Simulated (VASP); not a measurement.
# LuP (P-6m2) in VASP: further runs

LuP is run at these levels: PBEsol; tasks: relaxation of shape and atoms at fixed volume, relaxation of cell and atoms.

Program: VASP 6.6.1. These are calculated values, not measurements. Logs are shortened: lines on timing, memory, paths and dates and some standing lists are left out, and cuts for length are marked.

## (1) The cell of the first run

Symmetry: P-6m2, No. 187, hexagonal system. The conventional cell has a = 3.819 Å, b = 3.819 Å, c = 3.471 Å, α = 90.00°, β = 90.00°, γ = 120.00°. Lu (site symmetry -6m2) has 6 P at 2.81 Å and 2 Lu at 3.47 Å within 3.7 Å. P (site symmetry -6m2) has 6 Lu at 2.81 Å and 2 P at 3.47 Å within 3.7 Å.

## (2) Relaxation of shape and atoms at fixed volume, PBEsol (volume scaled by 1.040)

The input, INCAR:

```
  PREC = Accurate
  ENCUT = 600
  EDIFF = 1E-6
  ISMEAR = 0
  SIGMA = 0.05
  LREAL = F
  LASPH = T
  NELM = 100
  ALGO = Normal
  ISIF = 4
  LWAVE = F
  LCHARG = F
  GGA = PS
  IBRION = 2
  NSW = 60
  EDIFFG = -0.01
```

The input, KPOINTS:

```
regular mesh
0
Gamma
  10 10 8
```

The input, POSCAR:

```
LuP
1.0
    3.8192729972      0.0000000000      0.0000000000
   -1.9096364986      3.3075874396      0.0000000000
    0.0000000000      0.0000000000      3.4712531161
Lu P
1 1
Direct
    0.0000000000      0.0000000000      0.0000000000
    0.6666666667      0.3333333333      0.5000000000
```

Potentials or basis: VASP PAW PBE potentials, release 64 (Lu, P).

Launch:

```bash
$ cat potpaw_PBE.64/Lu/POTCAR potpaw_PBE.64/P/POTCAR > POTCAR
$ mpirun -np 1 vasp_std > vasp.out
```

OUTCAR:

```text
PREC = Accurate
   ENCUT = 600
   EDIFF = 1E-6
   ISMEAR = 0
   LREAL = F
   LASPH = T
   NELM = 100
   ISIF = 4
   GGA = PS
   IBRION = 2
   NSW = 60
   EDIFFG = -0.01

 ion  position               nearest neighbor table
   1  0.000  0.000  0.000-   2 2.81   2 2.81   2 2.81   2 2.81   2 2.81   2 2.81
   2  0.667  0.333  0.500-   1 2.81   1 2.81   1 2.81   1 2.81   1 2.81   1 2.81

  LATTYP: Found a hexagonal cell.
 ALAT       =     3.8192729972
 C/A-ratio  =     0.9088779772

  Lattice vectors:

 A1 = (   3.8192729972,   0.0000000000,   0.0000000000)
 A2 = (  -1.9096364986,   3.3075874396,   0.0000000000)
 A3 = (   0.0000000000,   0.0000000000,   3.4712531161)

Analysis of symmetry for initial positions (statically):
=====================================================================
 Subroutine PRICEL returns:
 Original cell was already a primitive cell.

 Routine SETGRP: Setting up the symmetry group for a
 hexagonal supercell.

 Subroutine GETGRP returns: Found 12 space group operations
 (whereof 12 operations were pure point group operations)
 out of a pool of 24 trial point group operations.

The static configuration has the point symmetry D_3h.

Analysis of symmetry for dynamics (positions and initial velocities):
=====================================================================
 Subroutine PRICEL returns:
 Original cell was already a primitive cell.

 Routine SETGRP: Setting up the symmetry group for a
 hexagonal supercell.

 Subroutine GETGRP returns: Found 12 space group operations
 (whereof 12 operations were pure point group operations)
 out of a pool of 24 trial point group operations.

The dynamic configuration has the point symmetry D_3h.

 Subroutine INISYM returns: Found 12 space group operations
 (whereof 12 operations are pure point group operations),
 and found     1 'primitive' translations

----------------------------------------------------------------------------------------

                                     Primitive cell

  volume of cell :      43.8509

  direct lattice vectors                    reciprocal lattice vectors
     3.819272997  0.000000000  0.000000000     0.261829935  0.151167583  0.000000000
    -1.909636499  3.307587440  0.000000000     0.000000000  0.302335167  0.000000000
     0.000000000  0.000000000  3.471253116     0.000000000  0.000000000  0.288080404

  length of vectors
     3.819272997  3.819272997  3.471253116     0.302335167  0.302335167  0.288080404

  position of ions in fractional coordinates (direct lattice)
     0.000000000  0.000000000  0.000000000
     0.666666667  0.333333333  0.500000000

  ion indices of the primitive-cell ions
   primitive index   ion index
                 1           1
                 2           2

----------------------------------------------------------------------------------------

 KPOINTS: regular mesh

Automatic generation of k-mesh.
 Grid dimensions read from file:
 generate k-points for:   10   10    8

 Generating k-lattice:

  Cartesian coordinates                     Fractional coordinates (reciprocal lattice)
     0.026182993  0.015116758  0.000000000     0.100000000  0.000000000  0.000000000
     0.000000000  0.030233517  0.000000000     0.000000000  0.100000000  0.000000000
     0.000000000  0.000000000  0.036010050     0.000000000  0.000000000  0.125000000

  Length of vectors
     0.030233517  0.030233517  0.036010050

  Shift w.r.t. Gamma in fractional coordinates (k-lattice)
     0.000000000  0.000000000  0.000000000

 Subroutine IBZKPT returns following result:
 ===========================================

 Found     70 irreducible k-points:

 Following reciprocal coordinates:
            Coordinates               Weight
  0.000000  0.000000  0.000000      1.000000
  0.100000 -0.000000  0.000000      6.000000
  0.200000 -0.000000  0.000000      6.000000
  0.300000  0.000000  0.000000      6.000000
  0.400000 -0.000000  0.000000      6.000000
  0.500000 -0.000000  0.000000      3.000000
[... 16 lines left out ...]
  0.300000  0.100000  0.125000     24.000000
  0.400000  0.100000  0.125000     24.000000
 [... further k-points ...]
   k-points           NKPTS =     70   k-points in BZ     NKDIM =     70   number of bands    NBANDS=     19
   number of dos      NEDOS =    301   number of ions     NIONS =      2
   total plane-waves  NPLWV =  28672
   dimension x,y,z NGX =    32 NGY =   32 NGZ =   28
   dimension x,y,z NGXF=    64 NGYF=   64 NGZF=   56
   ions per type =               1   1
   NGX,Y,Z   is equivalent  to a cutoff of  13.93, 13.93, 13.41 a.u.
   NGXF,Y,Z  is equivalent  to a cutoff of  27.86, 27.86, 26.82 a.u.
 SYSTEM =  unknown system
   PREC   = accura    normal or accurate (medium, high low for compatibility)
   ISTART =      0    job   : 0-new  1-cont  2-samecut
   ICHARG =      2    charge: 1-file 2-atom 10-const
   ISPIN  =      1    spin polarized calculation?
   LNONCOLLINEAR =      F non collinear calculations
   LSORBIT =      F    spin-orbit coupling
   LASPH  =      T    aspherical Exc in radial PAW
   ENCUT  =  600.0 eV  44.10 Ry    6.64 a.u.   7.63  7.63  6.93*2*pi/ulx,y,z
   NELM   =    100;   NELMIN=  2; NELMDL= -5     # of ELM steps
   EDIFF  = 0.1E-05   stopping-criterion for ELM
   LREAL  =      F    real-space projection
   EDIFFG = -.1E-01   stopping-criterion for IOM
   NSW    =     60    number of steps for IOM
   IBRION =      2    ionic relax: 0-MD 1-quasi-New 2-CG
   NFREE  =      1    steps in history (QN), initial steepest desc. (CG)
   ISIF   =      4    stress and relaxation
   ISYM   =      2    0-nonsym 1-usesym 2-fastsym
   POTIM  = 0.5000    time-step for ionic-motion
   TEBEG  =    0.0;   TEEND  =   0.0 temperature during run
   PSTRESS=    0.0 pullay stress
   NELECT =      30.0000    total number of electrons
   NUPDOWN=      -1.0000    fix difference up-down
   EMIN   =  10.00;   EMAX   =-10.00  energy-range for DOS
   EFERMI =   0.00;   METHOD = LEGACY
   ISMEAR =     0;   SIGMA  =   0.05  broadening in eV -4-tet -1-fermi 0-gaus
   EFERMI_NEDOS =   21; number of points for ismear=-14 and -15
   IALGO  =     38    algorithm
   IMIX   =      4    mixing-type and parameters
     AMIX     =   0.40;   BMIX     =  1.00
     AMIX_MAG =   1.60;   BMIX_MAG =  1.00
  volume/ion in A,a.u.               =      21.93       147.96
  Fermi-wavevector in a.u.,A,eV,Ry     =   1.442522  2.725972 28.311955  2.080870
  Thomas-Fermi vector in A             =   2.561033
   LORBIT       =      0    0 simple, 1 ext, 2 COOP (PROOUT), +10 PAW based schemes
   GGA     = PS    functional components
   LHFCALC =     F    Hartree Fock is set to
   AEXX    =    0.0000 exact exchange contribution
   IVDW    =     0    specifies the selected vdW correction
   LEPSILON=     F    determine dielectric tensor
   LRPA    =     F    only Hartree local field effects (RPA)
 conjugate gradient relaxation of ions
 non-spin polarized calculation
 Gauss-broadening in eV      SIGMA  =   0.05
  energy-cutoff  :      600.00
  volume of cell :       43.85
 maximum number of plane-waves:      1490
 NGX is ok and might be reduce to    32
   NGX = 15   NGY = 15   NGZ = 13

--------------------------------------- Ionic step        1  -------------------------------------------

 number of electron      29.9999999 magnetization

 Free energy of the ion-electron system (eV)
  ---------------------------------------------------
  ext. energy  EPLUGINS =         0.00000000
  ---------------------------------------------------
  free energy    TOTEN  =       -13.17367291 eV

  energy without entropy =      -13.17330486  energy(sigma->0) =      -13.17348888

------------------------ aborting loop because EDIFF is reached ----------------------------------------

  FORCE on cell =-STRESS in cart. coord.  units (eV):
  Direction    XX          YY          ZZ          XY          YZ          ZX
  --------------------------------------------------------------------------------------
  -------------------------------------------------------------------------------------
  Total       -0.7414760     -0.7414760     -0.8133519      0.0000000      0.0000000      0.0000000
  in kB      -27.0912709    -27.0912709    -29.7173970      0.0000000      0.0000000      0.0000000
  external PRESSURE =     -27.9666462 kB  Pullay stress =       0.0000000 kB

 VOLUME and BASIS-vectors are now :
 -----------------------------------------------------------------------------
  energy-cutoff  :      600.00
  volume of cell :       43.85
      direct lattice vectors                 reciprocal lattice vectors
     3.819272997  0.000000000  0.000000000     0.261829935  0.151167583  0.000000000
    -1.909636499  3.307587440  0.000000000     0.000000000  0.302335167  0.000000000
     0.000000000  0.000000000  3.471253116     0.000000000  0.000000000  0.288080404

 POSITION                                       TOTAL-FORCE (eV/Angst)
 -----------------------------------------------------------------------------------
      0.00000      0.00000      0.00000         0.000000      0.000000      0.000000
      1.90964      1.10253      1.73563        -0.000000      0.000000      0.000000
 -----------------------------------------------------------------------------------
    total drift:                               -0.000000      0.000000     -0.000000

  FREE ENERGIE OF THE ION-ELECTRON SYSTEM (eV)
  ---------------------------------------------------
  free  energy   TOTEN  =       -13.1736729077 eV

  energy  without entropy=      -13.1733048593  energy(sigma->0) =      -13.17348888

--------------------------------------- Ionic step        2  -------------------------------------------

 number of electron      29.9999999 magnetization

 Free energy of the ion-electron system (eV)
  ---------------------------------------------------
  ext. energy  EPLUGINS =         0.00000000
  ---------------------------------------------------
  free energy    TOTEN  =       -13.17370692 eV

  energy without entropy =      -13.17332260  energy(sigma->0) =      -13.17351476

 E-fermi :   4.0345     XC(G=0): -10.8446

 val. band max:        3.8902577537   @ k =   0.4000  -0.0000   0.0000
 cond. band min:       4.0617161355   @ k =   0.1000   0.1000   0.0000
 fundamental gap:      0.1714583818
 Fermi energy:         4.0345004012

 k-point     1 :       0.0000    0.0000    0.0000
  band No.  band energies     occupation
      1     -51.9965      2.00000
      2     -22.6722      2.00000
      3     -22.6722      2.00000
      4     -22.4698      2.00000
      5      -7.1030      2.00000
      6      -0.7828      2.00000
[... 11 lines left out ...]
     18       8.6142      0.00000
     19       8.6254      0.00000

 k-point     2 :       0.1000   -0.0000    0.0000
  band No.  band energies     occupation
      1     -51.9960      2.00000
      2     -22.6886      2.00000
      3     -22.6759      2.00000
      4     -22.4680      2.00000
      5      -6.9860      2.00000
      6      -0.7794      2.00000
[... 11 lines left out ...]
     18       8.5200      0.00000
     19       8.5367      0.00000

 k-point     3 :       0.2000   -0.0000    0.0000
  band No.  band energies     occupation
      1     -51.9948      2.00000
      2     -22.7311      2.00000
      3     -22.6856      2.00000
      4     -22.4630      2.00000
      5      -6.6595      2.00000
      6      -0.7701      2.00000
[... 11 lines left out ...]
     18       8.3461      0.00000
     19       8.8198      0.00000

 k-point     4 :       0.3000    0.0000    0.0000
  band No.  band energies     occupation
      1     -51.9932      2.00000
      2     -22.7830      2.00000
      3     -22.6976      2.00000
      4     -22.4568      2.00000
      5      -6.2024      2.00000
      6      -0.7628      2.00000
[... 407 lines left out ...]
     18       8.0763      0.00000
     19       8.9185      0.00000

 k-point    23 :       0.3000    0.1000    0.1250
  band No.  band energies     occupation
      1     -51.9909      2.00000
      2     -22.7986      2.00000
      3     -22.7066      2.00000
      4     -22.4947      2.00000
      5      -5.8043      2.00000
      6      -0.7830      2.00000
[... 11 lines left out ...]
     18       8.1908      0.00000
     19       9.0488      0.00000

 k-point    24 :       0.4000    0.1000    0.1250
  band No.  band energies     occupation
      1     -51.9901      2.00000
      2     -22.8248      2.00000
      3     -22.7151      2.00000
      4     -22.4907      2.00000
      5      -5.5082      2.00000
      6      -0.8103      2.00000
[... 11 lines left out ...]
     18       8.3394      0.00000
     19       9.0398      0.00000

 [... further k-points ...]

------------------------ aborting loop because EDIFF is reached ----------------------------------------

  FORCE on cell =-STRESS in cart. coord.  units (eV):
  Direction    XX          YY          ZZ          XY          YZ          ZX
  --------------------------------------------------------------------------------------
  -------------------------------------------------------------------------------------
  Total       -0.8112498     -0.8112498     -0.8066467      0.0000000      0.0000000      0.0000000
  in kB      -29.6405917    -29.6405917    -29.4724097      0.0000000      0.0000000      0.0000000
  external PRESSURE =     -29.5845310 kB  Pullay stress =       0.0000000 kB

 VOLUME and BASIS-vectors are now :
 -----------------------------------------------------------------------------
  energy-cutoff  :      600.00
  volume of cell :       43.85
      direct lattice vectors                 reciprocal lattice vectors
     3.821481486  0.000000000  0.000000000     0.261678620  0.151080221  0.000000000
    -1.910740743  3.309500047  0.000000000     0.000000000  0.302160443  0.000000000
     0.000000000  0.000000000  3.467242103     0.000000000 -0.000000000  0.288413664

 POSITION                                       TOTAL-FORCE (eV/Angst)
 -----------------------------------------------------------------------------------
      0.00000      0.00000      0.00000        -0.000000      0.000000      0.000000
      1.91074      1.10317      1.73362         0.000000     -0.000000      0.000000
 -----------------------------------------------------------------------------------
    total drift:                               -0.000000      0.000000     -0.000000

  FREE ENERGIE OF THE ION-ELECTRON SYSTEM (eV)
  ---------------------------------------------------
  free  energy   TOTEN  =       -13.1737069185 eV

  energy  without entropy=      -13.1733225973  energy(sigma->0) =      -13.17351476

 reached required accuracy - stopping structural energy minimisation
```

Wall time 41 s (1 thread of Intel Xeon Platinum 8488C (Sapphire Rapids), shared host); peak memory 0.23 GiB.

Results:

* Free energy: -13.1737 eV
* Energy gained by relaxing: 0.0 meV/atom
* Ionic steps: 2
* Pressure after relaxing: -3.0 GPa
* Band gap on the k mesh: zero (band 15 reaches 4.06 eV, above the bottom of band 16 at 3.76 eV)

Final structure:
```
Lu P
1.0
     3.82148    0.00000    0.00000
    -1.91074    3.30950    0.00000
     0.00000    0.00000    3.46724
Lu P
1 1
Direct
  0.00000 0.00000 0.00000
  0.66667 0.33333 0.50000
```

Levels at points of the mesh, in eV from the Fermi level:
| k point | band 11 | band 12 | band 13 | band 14 | band 15 | band 16 | band 17 | band 18 | band 19 |
| --- | --- | --- | --- | --- | --- | --- | --- | --- | --- |
| (0.00, 0.00, 0.00) | -4.74 | -4.74 | -1.31 | -1.31 | -0.30 | 0.51 | 2.87 | 4.58 | 4.59 |
| (0.50, 0.00, 0.00) | -4.73 | -4.70 | -4.62 | -0.70 | -0.63 | -0.27 | 3.88 | 4.65 | 4.94 |
| (0.00, 0.00, 0.50) | -4.74 | -4.70 | -4.70 | -0.52 | -0.52 | 1.81 | 1.81 | 3.75 | 3.75 |
| (0.50, 0.00, 0.50) | -4.72 | -4.70 | -3.74 | -2.89 | -1.93 | 0.57 | 4.37 | 4.90 | 5.17 |

Caveat: the cell differs from its parent crystal (volume scaled by 1.040); the PAW data sets were made with another functional, which shifts forces and pressure a little; spin-orbit coupling is left out, which moves the levels of the heavy elements.

## (3) Relaxation of cell and atoms, PBEsol

The input, INCAR:

```
PREC     = Accurate       # precision mode
ENCUT    = 600            # plane-wave cutoff, eV
EDIFF    = 1E-6           # SCF threshold, eV
ISMEAR   = 0              # smearing method
SIGMA    = 0.05           # smearing width, eV
LREAL    = F              # projectors in reciprocal space
LASPH    = T              # aspherical terms in the spheres
NELM     = 100            # most SCF steps
ALGO     = Normal         # electronic algorithm
ISIF     = 3              # what is computed and relaxed
LWAVE    = F              # write WAVECAR
LCHARG   = F              # write CHGCAR
GGA      = PS             # functional
IBRION   = 2              # ionic algorithm
NSW      = 80             # ionic steps
EDIFFG   = -0.01          # ionic threshold
```

KPOINTS is that of step 2.

The input, POSCAR:

```
LuP
1.0
    3.7317519482      0.0000000000      0.0000000000
   -1.8658759741      3.2317919878      0.0000000000
    0.0000000000      0.0000000000      3.6420050150
Lu P
1 1
Direct
    0.0000000000      0.0000000000      0.0000000000
    0.6666666667      0.3333333333      0.5000000000
```

Potentials or basis: VASP PAW PBE potentials, release 64 (Lu, P).

Launch:

```bash
$ cat potpaw_PBE.64/Lu/POTCAR potpaw_PBE.64/P/POTCAR > POTCAR
$ mpirun -np 1 vasp_std > vasp.out
```

It took 3 min on 1 thread of Intel Xeon Platinum 8488C (Sapphire Rapids), shared host; peak memory 0.25 GiB.

The run converged. Its results:

- Free energy: -13.1880 eV
- Relaxed volume: 21.16 Å³/atom
- Relaxed cell: a = 3.771 Å, b = 3.771 Å, c = 3.436 Å, α = 90.00°, β = 90.00°, γ = 120.00°
- Space group after relaxing (to 0.05 Å): P-6m2 (No. 187)
- Energy gained by relaxing: 49.1 meV/atom
- Ionic steps: 5
- Pressure after relaxing: 0.0 GPa
- Band gap on the k mesh: zero (band 15 reaches 4.26 eV, above the bottom of band 16 at 3.93 eV)

Step by step:
```tsv
step	energy change (eV)	largest force (eV/Å)	pressure (GPa)	volume (Å³)
1	0.0000	0.0000	-3.91	43.92
2	-0.0680	0.0000	4.45	40.50
3	-0.0930	0.0000	1.47	41.63
4	-0.0979	0.0000	-0.32	42.53
5	-0.0983	0.0000	-0.04	42.32
```

Final structure:
```
CELL_PARAMETERS angstrom
3.77133 0.00000 0.00000
-1.88566 3.26606 0.00000
0.00000 0.00000 3.43578
ATOMIC_POSITIONS crystal
Lu 0.00000 0.00000 0.00000
P 0.66667 0.33333 0.50000
```

Levels at points of the mesh, in eV from the Fermi level:
```csv
k point,band 11,band 12,band 13,band 14,band 15,band 16,band 17,band 18,band 19
"(0.00, 0.00, 0.00)",-4.60,-4.60,-1.28,-1.28,-0.34,0.59,3.17,4.75,4.75
"(0.50, 0.00, 0.00)",-4.58,-4.55,-4.53,-0.63,-0.60,-0.29,3.99,4.89,5.16
"(0.00, 0.00, 0.50)",-4.61,-4.55,-4.55,-0.46,-0.46,1.86,1.86,3.88,3.88
"(0.50, 0.00, 0.50)",-4.58,-4.56,-3.77,-2.89,-1.94,0.63,4.57,5.12,5.46
```

Caveat: the PAW data sets were made with another functional, which shifts forces and pressure a little; spin-orbit coupling is left out, which moves the levels of the heavy elements.
